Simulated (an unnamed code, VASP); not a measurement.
One calculation of Hf2CO2, two programs

Contents of INCAR:

```
SYSTEM = Hf2CO2
PREC     = Accurate       ! precision mode
ENCUT    = 520            ! plane-wave cutoff, eV
EDIFF    = 1E-6           ! SCF threshold, eV
ISMEAR   = 0              ! smearing method
SIGMA    = 0.04           ! smearing width, eV
LREAL    = .False.        ! projectors in reciprocal space
LASPH    = .True.         ! aspherical terms in the spheres
NELM     = 100            ! most SCF steps
ALGO     = Normal         ! electronic algorithm
ISIF     = 2              ! what is computed and relaxed
LWAVE    = .False.        ! write WAVECAR
LCHARG   = .True.         ! write CHGCAR
LDIPOL   = .True.       
IDIPOL   = 3            
DIPOL    = 0.5 0.5 0.613
GGA      = PS             ! functional
IVDW     = 13             ! dispersion correction
LELF     = .True.         ! ELF
LVHAR    = .True.       
LVACPOTAV= .True.       
NBANDS   = 26             ! bands
```

KPOINTS

```
regular mesh
0
Gamma
  12 12 1
  0 0 0
```

The input POSCAR:

```
Hf2CO2
1.0
    3.2366366791      0.0000000000      0.0000000000
   -1.6183183396      2.8030095869      0.0000000000
    0.0000000000      0.0000000000     25.9000000000
O Hf C
2 2 1
Direct
    0.3333333333      0.6666666667      0.5251492009
    0.6666666667      0.3333333333      0.7019913379
    0.6666666667      0.3333333333      0.5606282307
    0.3333333333      0.6666666667      0.6661271053
    0.0000000000      0.0000000000      0.6133872418
```

Input for the unnamed code:

```yaml
crystal:
  lattice:
    - [3.2366366791, 0.0, 0.0]
    - [-1.6183183396, 2.8030095869, 0.0]
    - [0.0, 0.0, 25.9]
  atoms:
    - { symbol: O, position: [0.3333333333, 0.6666666667, 0.5251492009] }
    - { symbol: Hf, position: [0.6666666667, 0.3333333333, 0.5606282307] }
    - { symbol: C, position: [0.0, 0.0, 0.6133872418] }
    - { symbol: Hf, position: [0.3333333333, 0.6666666667, 0.6661271053] }
    - { symbol: O, position: [0.6666666667, 0.3333333333, 0.7019913379] }
basis:
  ecutwfc: 420
kpoints:
  mp_grid: { grid: [12, 12, 1] }
hamiltonian:
  xc: pbesol
  dispersion: d4
  pseudopotentials: { kind: paw, paw: { folder: soft_1 } }
scf:
  occupations: { method: gaussian, width: 0.04 }
  n_extra_bands: 7
  max_iter: 160
output:
  forces: true
  eigenvalues: true
  write_density: true
  write_potential: true
  elf: true
  volumetric_format: npy
efield:
  axis: 3
  dipole_correction: true
```

Alike in both runs: task single point; functional PBEsol; dispersion D4; k mesh 12 × 12 × 1; occupations gaussian, width 0.04 eV; no spin polarisation.

```csv
,VASP,unnamed code
version,VASP 6.6.1,unnamed code
potentials or method,"VASP PAW PBE potentials, release 64 (O, Hf_pv, C)","scalar-relativistic, plane waves, PAW"
plane-wave cutoff (eV),520,420
valence electrons in the cell,36,68
```

```tsv
	VASP	unnamed code	unnamed code less VASP
gap on the k mesh at the Fermi level (eV)	0.96	0.92	-0.038
least direct gap on the mesh (eV)	2.11	2.10	-0.013
rms of the force components (eV/Å)	0.054	0.050	-0.0048
```

With one functional, cell and mesh, what is left measures potentials, basis and numerics. The two sets of potentials don't hold the same shells in valence. The unnamed code warned: «pseudo_functional_mismatch».

Caveats: the PAW data sets were made with another functional, which shifts forces and pressure a little (VASP); spin-orbit coupling is left out, which moves the levels of the heavy elements. Expect the measured gap to be larger: semilocal functionals such as PBEsol lack the derivative discontinuity.

Time and hardware:

- unnamed code: 15 s of wall time on 2 threads of an Intel Xeon Platinum 8259CL (Skylake/Cascade Lake), started by `dft run input.yaml --threads 2 --pin off --max-ram 5120MiB --backend cpu --events-out ev --progress --plain --runs-dir out`.

Each run was timed once on a host shared with other jobs, which can slow it. A run may also have computed things that aren't shown. The unnamed code was a development build.
